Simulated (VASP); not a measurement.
Method: PBE GGA, VASP's PBE PAW potentials (set 64) (plane waves; VASP 6.6.1).

VASP input:

**POSCAR**
```
Ga32HSb32
1
   12.4495035576     0.0000000000     0.0000000000
    0.0000000000    12.4495035576    -0.0000000000
   -0.0000000000    -0.0000000000    12.4495035576
Ga Sb H
32 32 1
Direct
  0.5024740051   0.0025224156   0.0014439604
  0.7476751663   0.2467169681   0.0010899734
  0.7443778755   0.0053600808   0.2454242751
  0.9992593368   0.9990522154   0.9993513824
  0.2496480794   0.2492954357   0.9992485074
  0.5012002163   0.4994781333   0.0001088629
  0.7507072663   0.7502737627   0.9993049754
  0.2475876244   0.9962384271   0.2488572095
  0.4781875639   0.2718943992   0.2735901891
  0.7555863389   0.5019527896   0.2474081338
  0.5011641462   0.9951112216   0.5022439724
  0.7544990344   0.2477969087   0.5020636813
  0.7491915451   0.9988850546   0.7500558473
  0.9974548677   0.4991066749   0.9972091412
  0.2517663725   0.7535679105   0.9968520184
  0.9998326425   0.2483884733   0.2498362555
  0.2430897696   0.5068229409   0.2432386635
  0.5021123521   0.7501327032   0.2503286468
  0.0010747573   0.0027187803   0.5025080771
  0.2633720311   0.2628168126   0.4864169138
  0.4812521455   0.4801663207   0.4794932786
  0.7476620827   0.7477092868   0.5023829957
  0.2456237286   0.0046202747   0.7458990543
  0.5007980744   0.2487608915   0.7536819808
  0.7445967067   0.5038549826   0.7452961952
  0.9970189431   0.7541074309   0.2506081292
  0.9988825033   0.4994941405   0.5011359257
  0.2495077831   0.7504939788   0.5016357107
  0.0006125086   0.2481379486   0.7482262769
  0.2483978986   0.5018038041   0.7542100259
  0.5025377738   0.7480376769   0.7476339972
  0.9992341991   0.7498587115   0.7505724175
  0.6166297916   0.1333234801   0.1309085065
  0.8770609758   0.3718250218   0.1235905694
  0.8757968804   0.1213006192   0.3744988566
  0.1264896580   0.1229120858   0.1255871281
  0.3715183001   0.3782376979   0.1244973415
  0.6270682819   0.6236871343   0.1255991301
  0.8725929223   0.8769450814   0.1265905916
  0.3753904381   0.1164051345   0.3756183847
  0.6365672724   0.3745413181   0.3745366051
  0.8774862972   0.6258911016   0.3766164165
  0.6256184869   0.1243332046   0.6256604763
  0.8757956414   0.3751679694   0.6285240498
  0.8759624519   0.1233104148   0.8745755637
  0.1199275292   0.6300105124   0.1195626682
  0.3784962079   0.8740586749   0.1250260572
  0.1253896525   0.3779426271   0.3717731869
  0.3717591994   0.6253472982   0.3713297015
  0.6289267015   0.8741742098   0.3748413128
  0.1302355490   0.1322690397   0.6180870650
  0.3750779069   0.3745600620   0.6329142826
  0.6171749417   0.6179573877   0.6163985058
  0.8758065800   0.8735140362   0.6256019601
  0.3745440213   0.1215555442   0.8756751265
  0.6284498566   0.3745462944   0.8758357981
  0.8734588683   0.6227103829   0.8729312491
  0.1243574959   0.8734614871   0.3779793153
  0.1260375146   0.6230858770   0.6264135932
  0.3747873887   0.8737245803   0.6290566345
  0.1248059806   0.3723471893   0.8760334520
  0.3782036056   0.6252210739   0.8764121602
  0.6247725507   0.8735325405   0.8757889072
  0.1270639963   0.8757236755   0.8730291995
  0.4000047167   0.3581676874   0.3878885297
```

File KPOINTS:
```
Automatic mesh
0
Gamma
1 1 1
0 0 0
```

### INCAR
```
# general
SYSTEM  = Ga32HSb32
PREC    = Normal
ENCUT   = 400   # plane-wave cut-off (eV)
LREAL   = Auto   # projection in real space or not
LASPH   = .TRUE.
ISYM    = 0
NELECT  = 256.0

# electronic loop
EDIFF   = 1E-5   # SCF stop (eV)
NELM    = 100   # most electronic steps
NELMIN  = 4
ALGO    = Fast   # Davidson, then RMM-DIIS
LMAXMIX = 4   # l cut-off of mixed one-centre charges

# smearing
ISMEAR  = 0   # Gaussian
SIGMA   = 0.05

# functional
GGA     = PE   # PBE

# ions
IBRION  = 2   # conjugate gradients
NSW     = 120   # most ionic steps
ISIF    = 2   # forces and stress, cell fixed
EDIFFG  = -0.03   # ionic stop

# output
LWAVE   = .FALSE.
LCHARG  = .FALSE.
```

POTCAR, in this order: Ga Sb H (PBE.64 set). Program: vasp_gam.

Output of the run:

File OUTCAR:
```
 ion  position               nearest neighbor table
   1  0.502  0.003  0.001-  55 2.68  33 2.70  47 2.70  63 2.71
   2  0.748  0.247  0.001-  56 2.68  33 2.70  34 2.71  45 2.72
   3  0.744  0.005  0.245-  33 2.66  39 2.70  50 2.71  35 2.71
   4  0.999  0.999  0.999-  45 2.68  39 2.70  36 2.71  64 2.71
   5  0.250  0.249  0.999-  61 2.67  36 2.70  37 2.70  55 2.70
   6  0.501  0.499  0.000-  62 2.68  37 2.70  38 2.70  56 2.71
   7  0.751  0.750  0.999-  63 2.68  39 2.70  38 2.71  57 2.71
   8  0.248  0.996  0.249-  36 2.67  40 2.69  58 2.70  47 2.71
   9  0.478  0.272  0.274-  65 2.03  37 2.64  40 2.65  41 2.66  33 3.02
  10  0.756  0.502  0.247-  38 2.68  41 2.69  42 2.70  34 2.70
  11  0.501  0.995  0.502-  40 2.69  60 2.69  50 2.70  43 2.71
  12  0.754  0.248  0.502-  41 2.68  44 2.70  35 2.70  43 2.70
  13  0.749  0.999  0.750-  43 2.68  63 2.70  45 2.70  54 2.71
  14  0.997  0.499  0.997-  57 2.67  34 2.69  61 2.70  46 2.70
  15  0.252  0.754  0.997-  64 2.66  62 2.70  47 2.70  46 2.72
  16  1.000  0.248  0.250-  34 2.68  35 2.70  36 2.71  48 2.71
  17  0.243  0.507  0.243-  46 2.66  48 2.70  49 2.70  37 2.70
  18  0.502  0.750  0.250-  47 2.68  50 2.70  38 2.70  49 2.70
  19  0.001  0.003  0.503-  35 2.67  51 2.69  58 2.71  54 2.71
  20  0.263  0.263  0.486-  48 2.65  40 2.68  52 2.68  51 2.84
  21  0.481  0.480  0.479-  49 2.63  52 2.67  41 2.68  53 2.95
  22  0.748  0.748  0.502-  50 2.68  53 2.70  54 2.71  42 2.71
  23  0.246  0.005  0.746-  51 2.67  64 2.69  55 2.70  60 2.71
  24  0.501  0.249  0.754-  52 2.68  55 2.70  56 2.70  43 2.71
  25  0.745  0.504  0.745-  53 2.67  57 2.70  56 2.71  44 2.71
  26  0.997  0.754  0.251-  39 2.67  42 2.69  58 2.69  46 2.72
  27  0.999  0.499  0.501-  42 2.68  44 2.69  59 2.70  48 2.71
  28  0.250  0.750  0.502-  58 2.67  59 2.70  60 2.70  49 2.72
  29  0.001  0.248  0.748-  44 2.67  45 2.70  51 2.70  61 2.70
  30  0.248  0.502  0.754-  59 2.67  61 2.70  52 2.70  62 2.70
  31  0.503  0.748  0.748-  60 2.68  63 2.70  62 2.70  53 2.71
  32  0.999  0.750  0.751-  54 2.67  57 2.70  64 2.70  59 2.72
  33  0.617  0.133  0.131-   3 2.66   2 2.70   1 2.70   9 3.02
  34  0.877  0.372  0.124-  16 2.68  14 2.69  10 2.70   2 2.71
  35  0.876  0.121  0.374-  19 2.67  12 2.70  16 2.70   3 2.71
  36  0.126  0.123  0.126-   8 2.67   5 2.70  16 2.71   4 2.71
  37  0.372  0.378  0.124-   9 2.64   6 2.70  17 2.70   5 2.70
  38  0.627  0.624  0.126-  10 2.68   6 2.70  18 2.70   7 2.71
  39  0.873  0.877  0.127-  26 2.67   3 2.70   7 2.70   4 2.70
...
```

### OSZICAR
```
...
  26 F= -.23554922E+03 E0= -.23552505E+03  d E =-.167995E-01
       N       E                     dE             d eps       ncg     rms          rms(c)
DAV:   1    -0.235542687511E+03    0.65316E-02   -0.26942E+00   328   0.303E+00    0.441E-01
RMM:   2    -0.235548255643E+03   -0.55681E-02   -0.78265E-02   328   0.493E-01    0.200E-01
RMM:   3    -0.235549141948E+03   -0.88631E-03   -0.12642E-02   336   0.202E-01    0.919E-02
RMM:   4    -0.235549331104E+03   -0.18916E-03   -0.24248E-03   355   0.875E-02    0.457E-02
RMM:   5    -0.235549363023E+03   -0.31919E-04   -0.39516E-04   343   0.373E-02    0.165E-02
RMM:   6    -0.235549369891E+03   -0.68682E-05   -0.72902E-05   284   0.175E-02
  27 F= -.23554937E+03 E0= -.23552340E+03  d E =-.169486E-01
       N       E                     dE             d eps       ncg     rms          rms(c)
DAV:   1    -0.235549759055E+03   -0.39603E-03   -0.58387E-01   328   0.142E+00    0.205E-01
RMM:   2    -0.235550950255E+03   -0.11912E-02   -0.16787E-02   328   0.229E-01    0.938E-02
RMM:   3    -0.235551134208E+03   -0.18395E-03   -0.26931E-03   335   0.937E-02    0.429E-02
RMM:   4    -0.235551172979E+03   -0.38772E-04   -0.51641E-04   355   0.405E-02    0.212E-02
RMM:   5    -0.235551178857E+03   -0.58779E-05   -0.83536E-05   284   0.173E-02
  28 F= -.23555118E+03 E0= -.23552597E+03  d E =-.187575E-01
       N       E                     dE             d eps       ncg     rms          rms(c)
DAV:   1    -0.235560771611E+03   -0.95986E-02   -0.12773E+00   328   0.208E+00    0.326E-01
RMM:   2    -0.235564362555E+03   -0.35909E-02   -0.45950E-02   328   0.374E-01    0.138E-01
RMM:   3    -0.235564949849E+03   -0.58729E-03   -0.69334E-03   334   0.150E-01    0.663E-02
RMM:   4    -0.235565052603E+03   -0.10275E-03   -0.12738E-03   351   0.639E-02    0.323E-02
RMM:   5    -0.235565072019E+03   -0.19416E-04   -0.22224E-04   333   0.286E-02    0.120E-02
RMM:   6    -0.235565075975E+03   -0.39558E-05   -0.40772E-05   244   0.131E-02
  29 F= -.23556508E+03 E0= -.23553946E+03  d E =-.138971E-01
       N       E                     dE             d eps       ncg     rms          rms(c)
DAV:   1    -0.235565507966E+03   -0.43595E-03   -0.13563E-01   352   0.679E-01    0.107E-01
RMM:   2    -0.235565895958E+03   -0.38799E-03   -0.49628E-03   328   0.123E-01    0.455E-02
RMM:   3    -0.235565960293E+03   -0.64335E-04   -0.75579E-04   334   0.495E-02    0.221E-02
RMM:   4    -0.235565972263E+03   -0.11970E-04   -0.14174E-04   322   0.213E-02    0.108E-02
RMM:   5    -0.235565974480E+03   -0.22164E-05   -0.23290E-05   218   0.948E-03
  30 F= -.23556597E+03 E0= -.23554027E+03  d E =-.147956E-01
       N       E                     dE             d eps       ncg     rms          rms(c)
DAV:   1    -0.235571174208E+03   -0.52019E-02   -0.50867E-01   328   0.133E+00    0.233E-01
RMM:   2    -0.235572616024E+03   -0.14418E-02   -0.18860E-02   328   0.239E-01    0.916E-02
RMM:   3    -0.235572834904E+03   -0.21888E-03   -0.28774E-03   334   0.970E-02    0.423E-02
RMM:   4    -0.235572876272E+03   -0.41368E-04   -0.55394E-04   355   0.418E-02    0.246E-02
RMM:   5    -0.235572880519E+03   -0.42473E-05   -0.82543E-05   293   0.183E-02
  31 F= -.23557288E+03 E0= -.23554719E+03  d E =-.690604E-02
       N       E                     dE             d eps       ncg     rms          rms(c)
DAV:   1    -0.235573111596E+03   -0.23532E-03   -0.36268E-02   360   0.355E-01    0.617E-02
RMM:   2    -0.235573217622E+03   -0.10603E-03   -0.13794E-03   328   0.648E-02    0.239E-02
RMM:   3    -0.235573235035E+03   -0.17413E-04   -0.21957E-04   336   0.266E-02    0.120E-02
RMM:   4    -0.235573237813E+03   -0.27780E-05   -0.39817E-05   237   0.116E-02
  32 F= -.23557324E+03 E0= -.23554757E+03  d E =-.726333E-02
       N       E                     dE             d eps       ncg     rms          rms(c)
DAV:   1    -0.235575581834E+03   -0.23468E-02   -0.21098E-01   328   0.873E-01    0.135E-01
RMM:   2    -0.235576304981E+03   -0.72315E-03   -0.88631E-03   328   0.161E-01    0.533E-02
RMM:   3    -0.235576433632E+03   -0.12865E-03   -0.14164E-03   337   0.670E-02    0.256E-02
RMM:   4    -0.235576457483E+03   -0.23851E-04   -0.27644E-04   355   0.292E-02    0.162E-02
RMM:   5    -0.235576459599E+03   -0.21159E-05   -0.34013E-05   234   0.121E-02
  33 F= -.23557646E+03 E0= -.23555101E+03  d E =-.322179E-02
       N       E                     dE             d eps       ncg     rms          rms(c)
DAV:   1    -0.235576650801E+03   -0.19332E-03   -0.42967E-02   360   0.394E-01    0.612E-02
RMM:   2    -0.235576800161E+03   -0.14936E-03   -0.18251E-03   328   0.733E-02    0.239E-02
RMM:   3    -0.235576827780E+03   -0.27619E-04   -0.29652E-04   337   0.307E-02    0.118E-02
RMM:   4    -0.235576833022E+03   -0.52423E-05   -0.57113E-05   254   0.135E-02
  34 F= -.23557683E+03 E0= -.23555149E+03  d E =-.359521E-02
       N       E                     dE             d eps       ncg     rms          rms(c)
DAV:   1    -0.235579027941E+03   -0.22002E-02   -0.20178E-01   328   0.851E-01    0.132E-01
RMM:   2    -0.235579661247E+03   -0.63331E-03   -0.77590E-03   328   0.154E-01    0.518E-02
RMM:   3    -0.235579779643E+03   -0.11840E-03   -0.12474E-03   336   0.641E-02    0.249E-02
RMM:   4    -0.235579800849E+03   -0.21206E-04   -0.22934E-04   350   0.276E-02    0.148E-02
RMM:   5    -0.235579803846E+03   -0.29962E-05   -0.37562E-05   236   0.123E-02
  35 F= -.23557980E+03 E0= -.23555462E+03  d E =-.297082E-02
       N       E                     dE             d eps       ncg     rms          rms(c)
DAV:   1    -0.235580054573E+03   -0.25372E-03   -0.28755E-02   352   0.321E-01    0.495E-02
RMM:   2    -0.235580146948E+03   -0.92375E-04   -0.11246E-03   328   0.587E-02    0.193E-02
RMM:   3    -0.235580164952E+03   -0.18004E-04   -0.18437E-04   336   0.246E-02    0.972E-03
RMM:   4    -0.235580168186E+03   -0.32337E-05   -0.33069E-05   225   0.108E-02
  36 F= -.23558017E+03 E0= -.23555504E+03  d E =-.333516E-02
       N       E                     dE             d eps       ncg     rms          rms(c)
DAV:   1    -0.235581251159E+03   -0.10862E-02   -0.14535E-01   336   0.724E-01    0.120E-01
RMM:   2    -0.235581777074E+03   -0.52591E-03   -0.64117E-03   328   0.141E-01    0.471E-02
RMM:   3    -0.235581867976E+03   -0.90902E-04   -0.98109E-04   337   0.573E-02    0.234E-02
RMM:   4    -0.235581882416E+03   -0.14441E-04   -0.17718E-04   344   0.245E-02    0.130E-02
RMM:   5    -0.235581884353E+03   -0.19367E-05   -0.30742E-05   219   0.111E-02
  37 F= -.23558188E+03 E0= -.23555627E+03  d E =-.171617E-02
       N       E                     dE             d eps       ncg     rms          rms(c)
DAV:   1    -0.235581903055E+03   -0.20639E-04   -0.36451E-03   376   0.115E-01    0.190E-02
RMM:   2    -0.235581916831E+03   -0.13776E-04   -0.16744E-04   328   0.228E-02    0.734E-03
RMM:   3    -0.235581919267E+03   -0.24355E-05   -0.26323E-05   218   0.949E-03    0.409E-03
RMM:   4    -0.235581919637E+03   -0.37033E-06   -0.48643E-06   179   0.411E-03
  38 F= -.23558192E+03 E0= -.23555623E+03  d E =-.175145E-02
       N       E                     dE             d eps       ncg     rms          rms(c)
DAV:   1    -0.235582531433E+03   -0.61217E-03   -0.11558E-01   336   0.654E-01    0.107E-01
RMM:   2    -0.235582888144E+03   -0.35671E-03   -0.47372E-03   328   0.119E-01    0.422E-02
RMM:   3    -0.235582953289E+03   -0.65145E-04   -0.79088E-04   335   0.504E-02    0.186E-02
RMM:   4    -0.235582967763E+03   -0.14474E-04   -0.15770E-04   349   0.222E-02    0.126E-02
RMM:   5    -0.235582968791E+03   -0.10277E-05   -0.19464E-05   208   0.931E-03
  39 F= -.23558297E+03 E0= -.23555657E+03  d E =-.104915E-02
```

**OUTCAR**
```
------------------------ aborting loop because EDIFF is reached ----------------------------------------
  FORCE on cell =-STRESS in cart. coord.  units (eV):
  Direction    XX          YY          ZZ          XY          YZ          ZX
  --------------------------------------------------------------------------------------
  Total        4.4136278      5.6050287      4.8115155      1.9155937     -2.5384060     -0.1305322
  in kB        3.6647993      4.6540637      3.9951801      1.5905886     -2.1077329     -0.1083857
  external PRESSURE =       4.1046810 kB  Pullay stress =       0.0000000 kB
  volume of cell :     1929.55
      direct lattice vectors                 reciprocal lattice vectors
    12.449503558  0.000000000  0.000000000     0.080324488  0.000000000  0.000000000
     0.000000000 12.449503558  0.000000000     0.000000000  0.080324488  0.000000000
     0.000000000  0.000000000 12.449503558     0.000000000  0.000000000  0.080324488
  FREE ENERGIE OF THE ION-ELECTRON SYSTEM (eV)
  ---------------------------------------------------
  free  energy   TOTEN  =      -235.5829687905 eV

  energy  without entropy=     -235.5301727482  energy(sigma->0) =     -235.55657077

 reached required accuracy - stopping structural energy minimisation
```
(Selected blocks of OUTCAR.)

File CONTCAR:
```
Ga32HSb32
   1.00000000000000
    12.4495035575999999    0.0000000000000000    0.0000000000000000
     0.0000000000000000   12.4495035575999999    0.0000000000000000
     0.0000000000000000    0.0000000000000000   12.4495035575999999
  Ga              Sb              H
    32    32     1
Direct
     0.5044828263713175    0.0032611631016551    0.0034372606017188
     0.7450571349142688    0.2448081343174432    0.0044375438209037
     0.7453284125864239    0.0037441206345067    0.2449438999805578
     0.0001878823769677    0.9987045435921433    0.9989650284573375
     0.2506209644220245    0.2472509714175056    0.9963331010070363
     0.5025376771055199    0.4993896341661221    0.9968626382375781
     0.7502564280996726    0.7480742296606673    0.9994955888290193
     0.2505760945074996    0.9968405169202715    0.2470039661269267
     0.4516165225814607    0.2979062223498273    0.2975794204240030
     0.7541155750351453    0.4985796165793585    0.2471880824916671
     0.5028492129038916    0.9975177693069550    0.4993765047401998
     0.7543612954883634    0.2469454521108311    0.4986790096092462
     0.7505429556303016    0.9990547099753575    0.7485848090013857
     0.0002728699277762    0.4992029221668206    0.9986040762490890
     0.2496247518432835    0.7488304857191102    0.9991788148597686
     0.0018746509581213    0.2486224283459153    0.2488017242149737
     0.2479502242922711    0.5013812250790929    0.2479386916008950
     0.5003053228457381    0.7482363227180484    0.2491831159760586
     0.0000797665236205    0.9981463250969554    0.4992538173233578
     0.2462247028048627    0.2459928570604580    0.5036279381899651
     0.5027569268484172    0.5005905238068270    0.5010133199421791
     0.7500732288439292    0.7489505151836038    0.4989343208394665
     0.2500396988744092    0.9979531984098602    0.7504559159721826
     0.5005855790739027    0.2490573458787308    0.7482282910024372
     0.7504865012009200    0.4984957833926166    0.7493729281541105
     0.9977699375211797    0.7522101659388166    0.2490002421450950
     0.0020668610800781    0.4987904125804316    0.4987504744813796
     0.2519995676637989    0.7486245569723223    0.4986703940351254
     0.9974038623320562    0.2489695280878337    0.7525185234347118
     0.2518790307200061    0.4987535581199176    0.7481967290232210
     0.5013031227036094    0.7518062006028607    0.7515410566708647
     0.0000777863580942    0.7483210081703577    0.7487144210453772
     0.6152195141903594    0.1341769259435416    0.1341511327758537
     0.8771803427209228    0.3718308281046723    0.1216681351348392
     0.8772823668869412    0.1218834132593324    0.3712512630628353
     0.1269686069948649    0.1235650121786760    0.1226245771877383
     0.3714274731761186    0.3786141683450692    0.1173266134839185
     0.6265547940416962    0.6227968018059555    0.1241111568416138
     0.8735573662069026    0.8761283202792013    0.1230493239359212
     0.3706824200093302    0.1186825166129678    0.3789053364460060
     0.6328654811573604    0.3774515808604970    0.3772758665747017
     0.8771156648565993    0.6243404104556157    0.3736285378471912
     0.6271277419289903    0.1244491984814332    0.6227223005439066
     0.8772537274678949    0.3741789227270710    0.6236098580983476
     0.8733545719852092    0.1236652297604483    0.8761545789585651
     0.1224572437536849    0.6272020887945163    0.1230042414590248
     0.3777801153479641    0.8733923580229583    0.1219074977959550
     0.1278165859805111    0.3732749749987874    0.3739872369048898
     0.3768862708930500    0.6223933632398607    0.3736320489242254
     0.6272270323003268    0.8740626383046622    0.3719286878194704
     0.1215609017923753    0.1216372336162211    0.6286908249805367
     0.3763890207662940    0.3733904278187106    0.6218020478100086
     0.6273253698135235    0.6267590971908701    0.6268387395098994
     0.8759763268205759    0.8732192789501987    0.6231589155322276
     0.3779831223960677    0.1224420044516482    0.8730127131364398
     0.6273446211007153    0.3721399070675680    0.8735759708730165
     0.8761378270869998    0.6234956368978466    0.8732156624857634
     0.1266405279756769    0.8735593361677452    0.3736055370647190
     0.1271943739743523    0.6242546154919691    0.6234047235243467
     0.3769422180017819    0.8742886350374819    0.6237900137453155
     0.1265760863231098    0.3744501416136032    0.8727936011523563
     0.3766909265989812    0.6248575574223576    0.8733138160215838
     0.6273926690300292    0.8758854742340940    0.8756638898436374
     0.1255559899837225    0.8729193389607648    0.8735157899446260
     0.3758683242981517    0.3765681151404390    0.3745467117926848
```

The cell is charged, with a uniform compensating background. The supercell is sampled at Γ alone, which is coarse: total energies, pressure and levels can be off, energies of defects by several tenths of an eV.

The cell is a supercell with a defect, built from GaSb (zinc blende): H_i, charge +1. The levels at the Fermi energy lie only 0.03 eV apart and are partly filled, so the cell has no clean gap, and the charge is that of the whole cell, not necessarily of the hydrogen. The run is not spin-polarised, so no state with unpaired spins was tried.
